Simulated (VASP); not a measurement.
# In2Bi: structure and properties in VASP, part 4 of 6

How well does r2SCAN reproduce what experiment finds for In2Bi? The cell is relaxed first, and properties follow on it. The start is a cell from a database of measured crystal structures.

VASP 6.6.1; r2SCAN; plane waves and PAW (In_d, Bi_d).

So far. Step 6 (Band structure (r2SCAN)): There is no gap at this level. Step 7 (Density of states (r2SCAN)): The finer mesh and the other smearing move the Fermi level by -0.07 eV from the 5×5×4 run, one measure of the sampling error in the zero of the bands above. Of the states within 0.3 eV of the Fermi level, the largest shares in the PAW spheres are In p 18 %, Bi p 17 % and In s 11 %. The rest lies in smaller channels or between the spheres.

## (8) Volume scan with r2SCAN

An equation of state needs energies on both sides of the minimum, all on one mesh and cutoff.

INCAR

```
SYSTEM = In2Bi
PREC = Accurate
ENCUT = 400
EDIFF = 1E-06
NELM = 100
ISMEAR = 1
SIGMA = 0.2
LREAL = .FALSE.
ALGO = Normal
METAGGA = R2SCAN
LASPH = .TRUE.
NBANDS = 50
LORBIT = 11
LWAVE = .FALSE.
LCHARG = .FALSE.
KPAR = 4
ISIF = 2
```

POSCAR

```
In2Bi
1.0
    5.3131034416      0.0000000000      0.0000000000
   -2.6565517208      4.6012825533      0.0000000000
    0.0000000000      0.0000000000      6.6716668544
In Bi
4 2
Direct
    0.0000000000      0.0000000000      0.0000000000
    0.0000000000      0.0000000000      0.5000000000
    0.3333333333      0.6666666667      0.7500000000
    0.6666666667      0.3333333333      0.2500000000
    0.3333333333      0.6666666667      0.2500000000
    0.6666666667      0.3333333333      0.7500000000
```

KPOINTS

```
Automatic mesh
0
Gamma
5 5 4
0 0 0
```

The projector-augmented-wave data sets are In_d and Bi_d (PBE family, release 64).

Command:

```bash
$ mpirun -np 4 vasp_std
```

Log:

```text
[... set-up lines as in an earlier step ...]
 entering main loop
       N       E                     dE             d eps       ncg     rms          rms(c)
DAV:   1     0.693528170102E+03    0.69353E+03   -0.35380E+04  1500   0.193E+03
DAV:   2    -0.106842810764E+03   -0.80037E+03   -0.78648E+03  1500   0.533E+02
DAV:   3    -0.217426201654E+03   -0.11058E+03   -0.10832E+03  1644   0.225E+02
DAV:   4    -0.223549363389E+03   -0.61232E+01   -0.60250E+01  1780   0.566E+01
DAV:   5    -0.223935801526E+03   -0.38644E+00   -0.38632E+00  2528   0.111E+01    0.721E+00
DAV:   6    -0.207084064487E+03    0.16852E+02   -0.65673E+00  1844   0.312E+01    0.297E+00
DAV:   7    -0.207054883665E+03    0.29181E-01   -0.15710E-01  1736   0.362E+00    0.190E+00
DAV:   8    -0.207074343821E+03   -0.19460E-01   -0.78477E-02  1666   0.217E+00    0.543E-01
DAV:   9    -0.207073338789E+03    0.10050E-02   -0.18775E-02  2090   0.162E+00    0.307E-01
DAV:  10    -0.207073270854E+03    0.67935E-04   -0.13806E-03  2024   0.387E-01    0.266E-01
DAV:  11    -0.207073118611E+03    0.15224E-03   -0.71432E-04  1802   0.346E-01    0.986E-02
DAV:  12    -0.207073127098E+03   -0.84870E-05   -0.21296E-04  1674   0.156E-01    0.345E-02
DAV:  13    -0.207073127817E+03   -0.71867E-06   -0.27315E-05  1780   0.881E-02    0.320E-02
DAV:  14    -0.207073130365E+03   -0.25480E-05   -0.13795E-05  1892   0.424E-02    0.115E-02
DAV:  15    -0.207073125257E+03    0.51080E-05   -0.91197E-06  1628   0.577E-02    0.155E-02
DAV:  16    -0.207073126468E+03   -0.12116E-05   -0.19796E-06   926   0.120E-02    0.636E-03
DAV:  17    -0.207073126479E+03   -0.10399E-07   -0.36952E-07   816   0.450E-03
   1 F= -.20707313E+03 E0= -.20707395E+03  d E =0.246915E-02
```

Elapsed: 65 s, on 4 MPI ranks of Intel Xeon Platinum 8488C (Sapphire Rapids), shared host; peak memory 1.1 GiB; 4.2 min of CPU time.

From OUTCAR (step 8):

```text
   ENCUT  =  400.0 eV  29.40 Ry    5.42 a.u.   8.66  8.66 10.88*2*pi/ulx,y,z

   NELECT =      82.0000    total number of electrons

 E-fermi :   7.9780

 k-point     1 :       0.0000    0.0000    0.0000
  band No.  band energies     occupation
    ...
     39       6.0006      2.00000
     40       6.3312      2.00000
     41       7.3927      2.00028
     42       7.5968      2.02140
     43       7.5968      2.02141
     44       8.2103     -0.06958
     45       8.4518     -0.00408
     46      10.1380     -0.00000
     47      10.1380     -0.00000
     48      10.6160     -0.00000
    ...

  Total        3.5161817      3.5161817      2.7056076      0.0000000      0.0000000      0.0000000
  in kB       34.5398438     34.5398438     26.5774838      0.0000000      0.0000000      0.0000000
  external PRESSURE =      31.8857238 kB  Pullay stress =       0.0000000 kB

 POSITION                                       TOTAL-FORCE (eV/Angst)
 -----------------------------------------------------------------------------------
      0.00000      0.00000      0.00000        -0.000000      0.000000      0.000000
      0.00000      0.00000      3.33583        -0.000000      0.000000      0.000000
     -0.00000      3.06752      5.00375        -0.000000      0.000000      0.000000
      2.65655      1.53376      1.66792         0.000000     -0.000000      0.000000
     -0.00000      3.06752      1.66792        -0.000000      0.000000      0.000000
      2.65655      1.53376      5.00375         0.000000     -0.000000      0.000000
 -----------------------------------------------------------------------------------
    total drift:                               -0.000000     -0.000000     -0.000000

  FREE ENERGIE OF THE ION-ELECTRON SYSTEM (eV)
  ---------------------------------------------------
  free  energy   TOTEN  =      -207.0731264788 eV

  energy  without entropy=     -207.0755956263  energy(sigma->0) =     -207.07394953

[... 5 parts as in an earlier step ...]

[... 11 further parts left out ...]
```

The scan keeps the cell's shape and the fractional positions fixed.

Numbers from this step:

```
bands                   : 50
irreducible k-points    : 15
free energy (TOTEN)     : -207.0731 eV
energy at zero smearing : -207.0739 eV
Fermi energy            : 7.978 eV
pressure                : 3.189 GPa
```

The pressure here is 3.19 GPa.

## (9) Volume scan with r2SCAN (run 2)

INCAR is that of step 8.

Changes to POSCAR since step 8:

```diff
@@ -2,5 +2,5 @@
 1.0
-    5.3131034416      0.0000000000      0.0000000000
-   -2.6565517208      4.6012825533      0.0000000000
-    0.0000000000      0.0000000000      6.6716668544
+    5.3505208958      0.0000000000      0.0000000000
+   -2.6752604479      4.6336870192      0.0000000000
+    0.0000000000      0.0000000000      6.7186519718
 In Bi
```

KPOINTS is that of step 8.

Command:

```bash
$ mpirun -np 4 vasp_std
```

Log:

```text
[... set-up lines as in an earlier step ...]
 entering main loop
       N       E                     dE             d eps       ncg     rms          rms(c)
DAV:   1     0.691489109256E+03    0.69149E+03   -0.35263E+04  1500   0.192E+03
DAV:   2    -0.107260954373E+03   -0.79875E+03   -0.78452E+03  1500   0.533E+02
DAV:   3    -0.217699202856E+03   -0.11044E+03   -0.10798E+03  1664   0.226E+02
DAV:   4    -0.223641389922E+03   -0.59422E+01   -0.59052E+01  1732   0.560E+01
DAV:   5    -0.224019042941E+03   -0.37765E+00   -0.37761E+00  2544   0.111E+01    0.697E+00
DAV:   6    -0.207141810289E+03    0.16877E+02   -0.65937E+00  1814   0.310E+01    0.288E+00
DAV:   7    -0.207111774903E+03    0.30035E-01   -0.15938E-01  1740   0.361E+00    0.184E+00
DAV:   8    -0.207131977294E+03   -0.20202E-01   -0.80920E-02  1662   0.224E+00    0.560E-01
DAV:   9    -0.207131377406E+03    0.59989E-03   -0.19132E-02  2122   0.160E+00    0.336E-01
DAV:  10    -0.207131246019E+03    0.13139E-03   -0.13232E-03  1994   0.381E-01    0.284E-01
DAV:  11    -0.207131021898E+03    0.22412E-03   -0.12607E-03  1804   0.474E-01    0.151E-01
DAV:  12    -0.207131058063E+03   -0.36165E-04   -0.27461E-04  1718   0.243E-01    0.393E-02
DAV:  13    -0.207131058978E+03   -0.91490E-06   -0.29692E-05  2050   0.694E-02    0.328E-02
DAV:  14    -0.207131061250E+03   -0.22724E-05   -0.11047E-05  1898   0.367E-02    0.974E-03
DAV:  15    -0.207131059286E+03    0.19644E-05   -0.10798E-06   858   0.164E-02    0.604E-03
DAV:  16    -0.207131057789E+03    0.14966E-05   -0.51167E-06  1512   0.278E-02    0.545E-03
DAV:  17    -0.207131057749E+03    0.40664E-07   -0.66245E-07   824   0.680E-03
   1 F= -.20713106E+03 E0= -.20713227E+03  d E =0.363722E-02
```

The job ended after 64 s (4 MPI ranks; peak memory 1.1 GiB; 4.2 min of CPU time).

Parts of OUTCAR (step 9):

```text
   ENCUT  =  400.0 eV  29.40 Ry    5.42 a.u.   8.73  8.73 10.96*2*pi/ulx,y,z

   NELECT =      82.0000    total number of electrons

 E-fermi :   7.7167

 k-point     1 :       0.0000    0.0000    0.0000
  band No.  band energies     occupation
    ...
     39       5.7993      2.00000
     40       5.9953      2.00000
     41       7.1601      2.00060
     42       7.3723      2.03523
     43       7.3724      2.03524
     44       7.8758      0.02224
     45       8.1887     -0.00423
     46       9.8872     -0.00000
     47       9.8872     -0.00000
     48      10.3463     -0.00000
    ...

  Total        2.2628552      2.2628552      1.7438146      0.0000000     -0.0000000      0.0000000
  in kB       21.7651892     21.7651892     16.7728161      0.0000000     -0.0000000      0.0000000
  external PRESSURE =      20.1010648 kB  Pullay stress =       0.0000000 kB

 POSITION                                       TOTAL-FORCE (eV/Angst)
 -----------------------------------------------------------------------------------
      0.00000      0.00000      0.00000        -0.000000      0.000000      0.000000
      0.00000      0.00000      3.35933        -0.000000      0.000000      0.000000
     -0.00000      3.08912      5.03899         0.000000      0.000000      0.000000
      2.67526      1.54456      1.67966        -0.000000     -0.000000      0.000000
     -0.00000      3.08912      1.67966         0.000000     -0.000000      0.000000
      2.67526      1.54456      5.03899        -0.000000      0.000000      0.000000
 -----------------------------------------------------------------------------------
    total drift:                                0.000000     -0.000000      0.000000

  FREE ENERGIE OF THE ION-ELECTRON SYSTEM (eV)
  ---------------------------------------------------
  free  energy   TOTEN  =      -207.1310577486 eV

  energy  without entropy=     -207.1346949651  energy(sigma->0) =     -207.13227015

[... 5 parts as in an earlier step ...]

[... 11 further parts left out ...]
```

Numbers from this step:

- free energy (TOTEN): -207.1311 eV
- energy at zero smearing: -207.1323 eV
- Fermi energy: 7.717 eV
- pressure: 2.010 GPa

The pressure falls from 3.19 to 2.01 GPa.

The run ends at a pressure of 2.01 GPa.

## (10) Volume scan with r2SCAN (run 3)

INCAR is that of step 9.

Changes to POSCAR since step 9:

```diff
@@ -2,5 +2,5 @@
 1.0
-    5.3505208958      0.0000000000      0.0000000000
-   -2.6752604479      4.6336870192      0.0000000000
-    0.0000000000      0.0000000000      6.7186519718
+    5.3874222060      0.0000000000      0.0000000000
+   -2.6937111030      4.6656444913      0.0000000000
+    0.0000000000      0.0000000000      6.7649889669
 In Bi
```

KPOINTS is that of step 9.

Command:

```bash
$ mpirun -np 4 vasp_std
```

Log:

```text
[... set-up lines as in an earlier step ...]
 entering main loop
       N       E                     dE             d eps       ncg     rms          rms(c)
DAV:   1     0.691745558208E+03    0.69175E+03   -0.35140E+04  1500   0.191E+03
DAV:   2    -0.107290381775E+03   -0.79904E+03   -0.78542E+03  1508   0.530E+02
DAV:   3    -0.217626730469E+03   -0.11034E+03   -0.10802E+03  1666   0.224E+02
DAV:   4    -0.223692284788E+03   -0.60656E+01   -0.60186E+01  1754   0.563E+01
[...]
DAV:  12    -0.207164962755E+03   -0.16969E-04   -0.26495E-04  1764   0.256E-01    0.309E-02
DAV:  13    -0.207164965876E+03   -0.31212E-05   -0.33507E-05  1918   0.649E-02    0.230E-02
DAV:  14    -0.207164966748E+03   -0.87237E-06   -0.74560E-06  1702   0.249E-02
   1 F= -.20716497E+03 E0= -.20716640E+03  d E =0.431137E-02
```

Wall time 56 s (4 MPI ranks); peak memory 1.1 GiB.

OUTCAR, selected parts (step 10):

```text
  Total        1.0256853      1.0256853      0.7735242     -0.0000000      0.0000000      0.0000000
  in kB        9.6641787      9.6641787      7.2882750     -0.0000000      0.0000000      0.0000000
  external PRESSURE =       8.8722108 kB  Pullay stress =       0.0000000 kB

 POSITION                                       TOTAL-FORCE (eV/Angst)
 -----------------------------------------------------------------------------------
      0.00000      0.00000      0.00000        -0.000000      0.000000      0.000000
      0.00000      0.00000      3.38249        -0.000000      0.000000      0.000000
     -0.00000      3.11043      5.07374         0.000000      0.000000      0.000000
      2.69371      1.55521      1.69125        -0.000000      0.000000      0.000000
     -0.00000      3.11043      1.69125        -0.000000     -0.000000      0.000000
      2.69371      1.55521      5.07374         0.000000      0.000000      0.000000
 -----------------------------------------------------------------------------------
    total drift:                                0.000000     -0.000000      0.000000

  FREE ENERGIE OF THE ION-ELECTRON SYSTEM (eV)
  ---------------------------------------------------
  free  energy   TOTEN  =      -207.1649667483 eV

  energy  without entropy=     -207.1692781187  energy(sigma->0) =     -207.16640387

[... 1 part as in an earlier step ...]

[... 2 further parts left out ...]
[key lines of the parts left out:]
E-fermi :   7.4668
```

The pressure falls from 2.01 to 0.89 GPa.

The run ends at a pressure of 0.89 GPa.

## (11) Volume scan with r2SCAN (run 4)

INCAR is that of step 10.

Changes to POSCAR since step 10:

```diff
@@ -2,5 +2,5 @@
 1.0
-    5.3874222060      0.0000000000      0.0000000000
-   -2.6937111030      4.6656444913      0.0000000000
-    0.0000000000      0.0000000000      6.7649889669
+    5.4238248116      0.0000000000      0.0000000000
+   -2.7119124058      4.6971700725      0.0000000000
+    0.0000000000      0.0000000000      6.8106997384
 In Bi
```

KPOINTS is that of step 10.

Command:

```bash
$ mpirun -np 4 vasp_std
```

Log:

```text
[... set-up lines as in an earlier step ...]
 entering main loop
       N       E                     dE             d eps       ncg     rms          rms(c)
DAV:   1     0.690652188327E+03    0.69065E+03   -0.35223E+04  1500   0.191E+03
DAV:   2    -0.106955009873E+03   -0.79761E+03   -0.78408E+03  1500   0.527E+02
DAV:   3    -0.217593594117E+03   -0.11064E+03   -0.10834E+03  1646   0.224E+02
DAV:   4    -0.223724856386E+03   -0.61313E+01   -0.60839E+01  1738   0.564E+01
[...]
DAV:  12    -0.207177778897E+03   -0.17029E-04   -0.25570E-04  1734   0.242E-01    0.360E-02
DAV:  13    -0.207177783751E+03   -0.48536E-05   -0.35828E-05  1728   0.688E-02    0.211E-02
DAV:  14    -0.207177783971E+03   -0.22041E-06   -0.74075E-06  1788   0.202E-02
   1 F= -.20717778E+03 E0= -.20717931E+03  d E =0.459179E-02
```

Wall time 57 s (4 MPI ranks); peak memory 1.1 GiB; 3.7 min of CPU time.

From OUTCAR (step 11):

```text
  Total       -0.0245206     -0.0245206     -0.0264465      0.0000000     -0.0000000      0.0000000
  in kB       -0.2264163     -0.2264163     -0.2441998      0.0000000     -0.0000000      0.0000000
  external PRESSURE =      -0.2323442 kB  Pullay stress =       0.0000000 kB

 POSITION                                       TOTAL-FORCE (eV/Angst)
 -----------------------------------------------------------------------------------
      0.00000      0.00000      0.00000        -0.000000      0.000000     -0.000000
      0.00000      0.00000      3.40535        -0.000000      0.000000     -0.000000
     -0.00000      3.13145      5.10802        -0.000000     -0.000000     -0.000000
      2.71191      1.56572      1.70267         0.000000      0.000000     -0.000000
     -0.00000      3.13145      1.70267        -0.000000      0.000000      0.000000
      2.71191      1.56572      5.10802        -0.000000     -0.000000      0.000000
 -----------------------------------------------------------------------------------
    total drift:                               -0.000000      0.000000     -0.000000

  FREE ENERGIE OF THE ION-ELECTRON SYSTEM (eV)
  ---------------------------------------------------
  free  energy   TOTEN  =      -207.1777839712 eV

  energy  without entropy=     -207.1823757647  energy(sigma->0) =     -207.17931457

[... 2 parts as in an earlier step ...]

[... 1 further part left out ...]
[key lines of the parts left out:]
E-fermi :   7.2279
```

The pressure falls from 0.89 to -0.02 GPa.

The run ends at a pressure of -0.02 GPa.

## (12) Volume scan with r2SCAN (run 5)

INCAR is that of step 11.

Changes to POSCAR since step 11:

```diff
@@ -2,5 +2,5 @@
 1.0
-    5.4238248116      0.0000000000      0.0000000000
-   -2.7119124058      4.6971700725      0.0000000000
-    0.0000000000      0.0000000000      6.8106997384
+    5.4597452280      0.0000000000      0.0000000000
+   -2.7298726140      4.7282780656      0.0000000000
+    0.0000000000      0.0000000000      6.8558050247
 In Bi
```

KPOINTS is that of step 11.

Command:

```bash
$ mpirun -np 4 vasp_std
```

Log:

```text
[... set-up lines as in an earlier step ...]
 entering main loop
       N       E                     dE             d eps       ncg     rms          rms(c)
DAV:   1     0.683076670128E+03    0.68308E+03   -0.35491E+04  1500   0.189E+03
DAV:   2    -0.109659356337E+03   -0.79274E+03   -0.77940E+03  1500   0.523E+02
DAV:   3    -0.217964454188E+03   -0.10831E+03   -0.10584E+03  1680   0.222E+02
DAV:   4    -0.223749211671E+03   -0.57848E+01   -0.57576E+01  1728   0.551E+01
[...]
DAV:  12    -0.207172009683E+03   -0.18044E-04   -0.24106E-04  1686   0.224E-01    0.394E-02
DAV:  13    -0.207172016547E+03   -0.68640E-05   -0.38187E-05  1646   0.689E-02    0.194E-02
DAV:  14    -0.207172016212E+03    0.33482E-06   -0.76464E-06  1836   0.187E-02
   1 F= -.20717202E+03 E0= -.20717360E+03  d E =0.474256E-02
```

Elapsed: 55 s, on 4 MPI ranks; peak memory 1.1 GiB.

OUTCAR, selected parts (step 12):

```text
  Total       -0.9878385     -0.9878385     -0.7520336      0.0000000      0.0000000      0.0000000
  in kB       -8.9425771     -8.9425771     -6.8079123      0.0000000      0.0000000      0.0000000
  external PRESSURE =      -8.2310222 kB  Pullay stress =       0.0000000 kB

 POSITION                                       TOTAL-FORCE (eV/Angst)
 -----------------------------------------------------------------------------------
      0.00000      0.00000      0.00000        -0.000000      0.000000     -0.000000
      0.00000      0.00000      3.42790        -0.000000      0.000000     -0.000000
     -0.00000      3.15219      5.14185        -0.000000      0.000000     -0.000000
      2.72987      1.57609      1.71395         0.000000     -0.000000     -0.000000
     -0.00000      3.15219      1.71395        -0.000000      0.000000      0.000000
      2.72987      1.57609      5.14185        -0.000000     -0.000000      0.000000
 -----------------------------------------------------------------------------------
    total drift:                               -0.000000      0.000000     -0.000000

  FREE ENERGIE OF THE ION-ELECTRON SYSTEM (eV)
  ---------------------------------------------------
  free  energy   TOTEN  =      -207.1720162122 eV

  energy  without entropy=     -207.1767587672  energy(sigma->0) =     -207.17359706

[... 1 part as in an earlier step ...]

[... 2 further parts left out ...]
[key lines of the parts left out:]
E-fermi :   7.0003
```

The pressure falls from -0.02 to -0.82 GPa.

The run ends at a pressure of -0.82 GPa.

## (13) Volume scan with r2SCAN (run 6)

INCAR is that of step 12.

Changes to POSCAR since step 12:

```diff
@@ -2,5 +2,5 @@
 1.0
-    5.4597452280      0.0000000000      0.0000000000
-   -2.7298726140      4.7282780656      0.0000000000
-    0.0000000000      0.0000000000      6.8558050247
+    5.4951991125      0.0000000000      0.0000000000
+   -2.7475995563      4.7589820303      0.0000000000
+    0.0000000000      0.0000000000      6.9003244866
 In Bi
```

KPOINTS is that of step 12.

Command:

```bash
$ mpirun -np 4 vasp_std
```

Log:

```text
[... set-up lines as in an earlier step ...]
 entering main loop
       N       E                     dE             d eps       ncg     rms          rms(c)
DAV:   1     0.675476848249E+03    0.67548E+03   -0.35414E+04  1500   0.187E+03
DAV:   2    -0.112591980055E+03   -0.78807E+03   -0.77436E+03  1500   0.518E+02
DAV:   3    -0.217980151955E+03   -0.10539E+03   -0.10311E+03  1666   0.220E+02
DAV:   4    -0.223753876543E+03   -0.57737E+01   -0.57300E+01  1750   0.549E+01
[...]
DAV:  12    -0.207149871979E+03   -0.14011E-04   -0.24077E-04  1678   0.219E-01    0.445E-02
DAV:  13    -0.207149879880E+03   -0.79012E-05   -0.40515E-05  1536   0.679E-02    0.201E-02
DAV:  14    -0.207149879410E+03    0.46959E-06   -0.68511E-06  1740   0.202E-02
   1 F= -.20714988E+03 E0= -.20715147E+03  d E =0.476065E-02
```

The job ended after 55 s (4 MPI ranks; peak memory 1.1 GiB).

From OUTCAR (step 13):

```text
  Total       -1.8851235     -1.8851235     -1.4080250      0.0000000     -0.0000000      0.0000000
  in kB      -16.7372222    -16.7372222    -12.5012639      0.0000000     -0.0000000      0.0000000
  external PRESSURE =     -15.3252361 kB  Pullay stress =       0.0000000 kB

 POSITION                                       TOTAL-FORCE (eV/Angst)
 -----------------------------------------------------------------------------------
      0.00000      0.00000      0.00000        -0.000000     -0.000000     -0.000000
      0.00000      0.00000      3.45016        -0.000000     -0.000000     -0.000000
     -0.00000      3.17265      5.17524        -0.000000      0.000000     -0.000000
      2.74760      1.58633      1.72508         0.000000     -0.000000     -0.000000
     -0.00000      3.17265      1.72508        -0.000000      0.000000      0.000000
      2.74760      1.58633      5.17524        -0.000000     -0.000000      0.000000
 -----------------------------------------------------------------------------------
    total drift:                               -0.000000     -0.000000     -0.000000

  FREE ENERGIE OF THE ION-ELECTRON SYSTEM (eV)
  ---------------------------------------------------
  free  energy   TOTEN  =      -207.1498794103 eV

  energy  without entropy=     -207.1546400649  energy(sigma->0) =     -207.15146630

[... 1 part as in an earlier step ...]

[... 2 further parts left out ...]
[key lines of the parts left out:]
E-fermi :   6.7836
```

The pressure falls from -0.82 to -1.53 GPa.

The run ends at a pressure of -1.53 GPa.

(Part 4 of 6 ends here.)

[Lines on the potential files, build, host, timing and source positions are cut from VASP's logs without a mark.]

[Logs are printed without paths, hosts, clocks, repeated set-up lines and the standing remarks that a program may print on its own settings, such as how far it seeks lower states.]

[Hosts, paths, dates, database ids (printed as entryN), source tags and the programs' standing remarks are cut or masked in the printed files.]

[A measured line is paired with the nearest computed mode of its activity, which favours agreement.]

[In band tables of VASP the shares of atoms and orbitals are scaled to a sum of 1 inside the atoms' spheres.]
